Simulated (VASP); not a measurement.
# AcN (Pm-3m) in VASP: further runs, part 2 of 2

VASP 6.6.1. The steps go on from the part before.

## (4) Single point, PBEsol

This run uses another cell than the first one, of 17.14 Å³/atom.

Input file INCAR:

```
SYSTEM = AcN
ALGO     = Normal         ! electronic algorithm
EDIFF    = 1E-6           ! SCF threshold, eV
ENCUT    = 600            ! plane-wave cutoff, eV
GGA      = PS             ! functional
GGA_COMPAT= .False.      
ISIF     = 2              ! what is computed and relaxed
ISMEAR   = 0              ! smearing method
LASPH    = .True.         ! aspherical terms in the spheres
LCHARG   = .True.         ! write CHGCAR
LELF     = .True.         ! ELF
LMAXMIX  = 6              ! l up to which the mixer works
LREAL    = .False.        ! projectors in reciprocal space
LVHAR    = .True.       
LWAVE    = .False.        ! write WAVECAR
NBANDS   = 15             ! bands
NELM     = 200            ! most SCF steps
PREC     = Accurate       ! precision mode
SIGMA    = 0.05           ! smearing width, eV
```

Input file KPOINTS:

```
k-points
0
Gamma
  10 10 10
  0 0 0
```

Input file POSCAR:

```
AcN
1.0
    3.2487020335      0.0000000000      0.0000000000
    0.0000000000      3.2487020335      0.0000000000
    0.0000000000      0.0000000000      3.2487020335
Ac N
1 1
Direct
    0.0000000000      0.0000000000      0.0000000000
    0.5000000000      0.5000000000      0.5000000000
```

Potentials or basis: VASP PAW PBE potentials, release 64 (Ac, N).

Run with:

```
cat potpaw_PBE.64/Ac/POTCAR potpaw_PBE.64/N/POTCAR > POTCAR
mpirun -np 1 vasp_std > vasp.out
```

OUTCAR:

```text
SYSTEM = AcN
   EDIFF = 1E-6
   ENCUT = 600
   GGA = PS
   ISIF = 2
   ISMEAR = 0
   LASPH = .True.
   LREAL = .False.
   NELM = 200
   PREC = Accurate

 ion  position               nearest neighbor table
   1  0.000  0.000  0.000-
   2  0.500  0.500  0.500-

  LATTYP: Found a simple cubic cell.
 ALAT       =     3.2487020335

  Lattice vectors:

 A1 = (   3.2487020335,   0.0000000000,   0.0000000000)
 A2 = (   0.0000000000,   3.2487020335,   0.0000000000)
 A3 = (   0.0000000000,   0.0000000000,   3.2487020335)

Analysis of symmetry for initial positions (statically):
=====================================================================
 Subroutine PRICEL returns:
 Original cell was already a primitive cell.

 Routine SETGRP: Setting up the symmetry group for a
 simple cubic supercell.

 Subroutine GETGRP returns: Found 48 space group operations
 (whereof 48 operations were pure point group operations)
 out of a pool of 48 trial point group operations.

The static configuration has the point symmetry O_h .

Analysis of symmetry for dynamics (positions and initial velocities):
=====================================================================
 Subroutine PRICEL returns:
 Original cell was already a primitive cell.

 Routine SETGRP: Setting up the symmetry group for a
 simple cubic supercell.

 Subroutine GETGRP returns: Found 48 space group operations
 (whereof 48 operations were pure point group operations)
 out of a pool of 48 trial point group operations.

The dynamic configuration has the point symmetry O_h .

 Subroutine INISYM returns: Found 48 space group operations
 (whereof 48 operations are pure point group operations),
 and found     1 'primitive' translations

----------------------------------------------------------------------------------------

                                     Primitive cell

  volume of cell :      34.2870

  direct lattice vectors                    reciprocal lattice vectors
     3.248702033  0.000000000  0.000000000     0.307815241  0.000000000  0.000000000
     0.000000000  3.248702033  0.000000000     0.000000000  0.307815241  0.000000000
     0.000000000  0.000000000  3.248702033     0.000000000  0.000000000  0.307815241

  length of vectors
     3.248702033  3.248702033  3.248702033     0.307815241  0.307815241  0.307815241

  position of ions in fractional coordinates (direct lattice)
     0.000000000  0.000000000  0.000000000
     0.500000000  0.500000000  0.500000000

  ion indices of the primitive-cell ions
   primitive index   ion index
                 1           1
                 2           2

----------------------------------------------------------------------------------------

 KPOINTS: k-points

Automatic generation of k-mesh.
 Grid dimensions read from file:
 generate k-points for:   10   10   10

 Generating k-lattice:

  Cartesian coordinates                     Fractional coordinates (reciprocal lattice)
     0.030781524  0.000000000  0.000000000     0.100000000  0.000000000  0.000000000
     0.000000000  0.030781524  0.000000000     0.000000000  0.100000000  0.000000000
     0.000000000  0.000000000  0.030781524     0.000000000  0.000000000  0.100000000

  Length of vectors
[... 38 lines left out ...]
   number of dos      NEDOS =    301   number of ions     NIONS =      2
   total plane-waves  NPLWV =  21952
   dimension x,y,z NGX =    28 NGY =   28 NGZ =   28
   dimension x,y,z NGXF=    56 NGYF=   56 NGZF=   56
   ions per type =               1   1
   NGX,Y,Z   is equivalent  to a cutoff of  14.33, 14.33, 14.33 a.u.
   NGXF,Y,Z  is equivalent  to a cutoff of  28.66, 28.66, 28.66 a.u.
 SYSTEM =  AcN
   PREC   = accura    normal or accurate (medium, high low for compatibility)
   ISTART =      0    job   : 0-new  1-cont  2-samecut
   ICHARG =      2    charge: 1-file 2-atom 10-const
   ISPIN  =      1    spin polarized calculation?
   LNONCOLLINEAR =      F non collinear calculations
   LSORBIT =      F    spin-orbit coupling
   LASPH  =      T    aspherical Exc in radial PAW
   ENCUT  =  600.0 eV  44.10 Ry    6.64 a.u.   6.49  6.49  6.49*2*pi/ulx,y,z
   NELM   =    200;   NELMIN=  2; NELMDL= -5     # of ELM steps
   EDIFF  = 0.1E-05   stopping-criterion for ELM
   LREAL  =      F    real-space projection
   EDIFFG = 0.1E-04   stopping-criterion for IOM
   NSW    =      0    number of steps for IOM
   IBRION =     -1    ionic relax: 0-MD 1-quasi-New 2-CG
   NFREE  =      0    steps in history (QN), initial steepest desc. (CG)
   ISIF   =      2    stress and relaxation
   ISYM   =      2    0-nonsym 1-usesym 2-fastsym
   POTIM  = 0.5000    time-step for ionic-motion
   TEBEG  =    0.0;   TEEND  =   0.0 temperature during run
   PSTRESS=    0.0 pullay stress
   NELECT =      16.0000    total number of electrons
   NUPDOWN=      -1.0000    fix difference up-down
   EMIN   =  10.00;   EMAX   =-10.00  energy-range for DOS
   EFERMI =   0.00;   METHOD = LEGACY
   ISMEAR =     0;   SIGMA  =   0.05  broadening in eV -4-tet -1-fermi 0-gaus
   EFERMI_NEDOS =   21; number of points for ismear=-14 and -15
   IALGO  =     38    algorithm
   IMIX   =      4    mixing-type and parameters
     AMIX     =   0.40;   BMIX     =  1.00
     AMIX_MAG =   1.60;   BMIX_MAG =  1.00
  volume/ion in A,a.u.               =      17.14       115.69
  Fermi-wavevector in a.u.,A,eV,Ry     =   1.269809  2.399590 21.938224  1.612414
  Thomas-Fermi vector in A             =   2.402830
   LORBIT       =      0    0 simple, 1 ext, 2 COOP (PROOUT), +10 PAW based schemes
   GGA     = PS    functional components
   LHFCALC =     F    Hartree Fock is set to
   AEXX    =    0.0000 exact exchange contribution
   IVDW    =     0    specifies the selected vdW correction
   LEPSILON=     F    determine dielectric tensor
   LRPA    =     F    only Hartree local field effects (RPA)
 non-spin polarized calculation
 Gauss-broadening in eV      SIGMA  =   0.05
  energy-cutoff  :      600.00
  volume of cell :       34.29
 maximum number of plane-waves:      1189
 NGX is ok and might be reduce to    28
   NGX = 13   NGY = 13   NGZ = 13

 number of electron      16.0000002 magnetization

 Free energy of the ion-electron system (eV)
  ---------------------------------------------------
  ext. energy  EPLUGINS =         0.00000000
  ---------------------------------------------------
  free energy    TOTEN  =       -14.38222133 eV

  energy without entropy =      -14.38157976  energy(sigma->0) =      -14.38190055

 E-fermi :   8.7058     XC(G=0): -11.9574

 val. band max:        8.6856042047   @ k =   0.1000   0.1000   0.0000
 cond. band min:       8.7195761422   @ k =   0.1000   0.1000   0.0000
 fundamental gap:      0.0339719376
 Fermi energy:         8.7057679694

 k-point     1 :       0.0000    0.0000    0.0000
  band No.  band energies     occupation
      1     -25.9537      2.00000
      2      -4.2788      2.00000
      3      -4.2788      2.00000
      4      -4.2788      2.00000
      5      -3.8252      2.00000
      6       8.2053      2.00000
      7       8.2053      2.00000
      8       8.8914      0.00000
      9       8.8914      0.00000
     10       8.8914      0.00000
     11      12.9634      0.00000
     12      14.5162      0.00000
     13      14.5162      0.00000
     14      14.5162      0.00000
[... 401 lines left out ...]
      2      -7.2754      2.00000
      3      -4.5527      2.00000
      4      -4.3058      2.00000
      5      -1.7538      2.00000
      6       6.2205      2.00000
      7       7.6191      2.00000
      8       8.3127      2.00000
      9       9.6967      0.00000
     10      12.0860      0.00000
     11      13.4380      0.00000
     12      13.9050      0.00000
     13      14.8263      0.00000
     14      15.1525      0.00000
     15      16.1080      0.00000

 [... further k-points ...]

------------------------ aborting loop because EDIFF is reached ----------------------------------------

  FORCE on cell =-STRESS in cart. coord.  units (eV):
  Direction    XX          YY          ZZ          XY          YZ          ZX
  --------------------------------------------------------------------------------------
  -------------------------------------------------------------------------------------
  Total        0.0660305      0.0660305      0.0660305     -0.0000000     -0.0000000      0.0000000
  in kB        3.0855010      3.0855010      3.0855010     -0.0000000     -0.0000000      0.0000000
  external PRESSURE =       3.0855010 kB  Pullay stress =       0.0000000 kB

 VOLUME and BASIS-vectors are now :
 -----------------------------------------------------------------------------
  energy-cutoff  :      600.00
  volume of cell :       34.29
      direct lattice vectors                 reciprocal lattice vectors
     3.248702033  0.000000000  0.000000000     0.307815241  0.000000000  0.000000000
     0.000000000  3.248702033  0.000000000     0.000000000  0.307815241  0.000000000
     0.000000000  0.000000000  3.248702033     0.000000000  0.000000000  0.307815241

 POSITION                                       TOTAL-FORCE (eV/Angst)
 -----------------------------------------------------------------------------------
      0.00000      0.00000      0.00000         0.000000      0.000000      0.000000
      1.62435      1.62435      1.62435         0.000000      0.000000      0.000000
 -----------------------------------------------------------------------------------
    total drift:                                0.000000      0.000000      0.000000

  FREE ENERGIE OF THE ION-ELECTRON SYSTEM (eV)
  ---------------------------------------------------
  free  energy   TOTEN  =       -14.3822213344 eV

  energy  without entropy=      -14.3815797598  energy(sigma->0) =      -14.38190055
```

Wall time 21 s (1 thread of AMD EPYC 9R45 (Zen 5), shared host); peak memory 0.17 GiB.

What came out:

```
Free energy            : -14.3822 eV
Pressure               : 0.3 GPa
Band gap on the k mesh : zero (bands 8 and 9 overlap by 0.36 eV)
```

Caveat: the PAW data sets were made with another functional, which shifts forces and pressure a little; spin-orbit coupling is left out, which moves the levels of the heavy elements.

## (5) Single point, PBEsol (17.21 Å³/atom)

This run uses another cell than the first one, of 17.21 Å³/atom.

Input file INCAR:

```
SYSTEM = AcN
ALGO = Normal
EDIFF = 1E-6
ENCUT = 600
GGA = PS
GGA_COMPAT = .FALSE.
ISIF = 2
ISMEAR = 0
LASPH = .TRUE.
LCHARG = .FALSE.
LMAXMIX = 6
LREAL = .FALSE.
LWAVE = .FALSE.
NBANDS = 15
NELM = 200
PREC = Accurate
SIGMA = 0.05
```

Input file KPOINTS:

```
k-points
0
G
  10 10 10
  0 0 0
```

Input file POSCAR:

```
AcN
1.0
    3.2530278735      0.0000000000      0.0000000000
    0.0000000000      3.2530278735      0.0000000000
    0.0000000000      0.0000000000      3.2530278735
Ac N
1 1
Direct
    0.0000000000      0.0000000000      0.0000000000
    0.5000000000      0.5000000000      0.5000000000
```

Run with:

```
cat potpaw_PBE.64/Ac/POTCAR potpaw_PBE.64/N/POTCAR > POTCAR
mpirun -np 1 vasp_std > vasp.out
```

It took 19 s on 1 thread of AMD EPYC 9R45 (Zen 5), shared host; peak memory 0.17 GiB.

It converged, with:

* Free energy: -14.3824 eV
* Pressure: -0.2 GPa
* Band gap on the k mesh: zero (bands 8 and 9 overlap by 0.36 eV)

Levels at points of the mesh, in eV from the Fermi level:
| k point | band 6 | band 7 | band 8 | band 9 | band 10 | band 11 |
| --- | --- | --- | --- | --- | --- | --- |
| (0.00, 0.00, 0.00) | -0.50 | -0.50 | 0.18 | 0.18 | 0.18 | 4.21 |
| (0.50, 0.00, 0.00) | -3.81 | -1.10 | -1.10 | 0.76 | 3.49 | 5.22 |
| (0.50, 0.50, 0.00) | -0.92 | -0.92 | -0.42 | 1.42 | 2.85 | 5.35 |
| (0.50, 0.50, 0.50) | -4.28 | -4.28 | -4.28 | 6.41 | 6.41 | 6.41 |

Caveat: the PAW data sets were made with another functional, which shifts forces and pressure a little; spin-orbit coupling is left out, which moves the levels of the heavy elements.

## (6) Overview

| cell | gap on the mesh (eV) | pressure (GPa) |
| --- | --- | --- |
| a = 3.207 Å, 2 atoms | none | 5.4 |
| a = 3.229 Å, 2 atoms | none | 2.6 |
| a = 3.249 Å, 2 atoms | none | 0.3 |
| a = 3.253 Å, 2 atoms | none | -0.2 |

Alike in all rows: task single point; level PBEsol; potentials or basis VASP PAW PBE potentials, release 64 (Ac, N); no spin polarisation; k mesh 10 × 10 × 10; cutoff (eV) 600; smearing gaussian 0.05 eV.

Caveats: the PAW data sets were made with another functional, which shifts forces and pressure a little; spin-orbit coupling is left out, which moves the levels of the heavy elements; the cell stands under pressure (at least some runs).

Total energies depend on the potentials used, so only differences within one code and one set of settings carry meaning.

The gap in the log of VASP goes by the Fermi energy; the results here count the filled bands.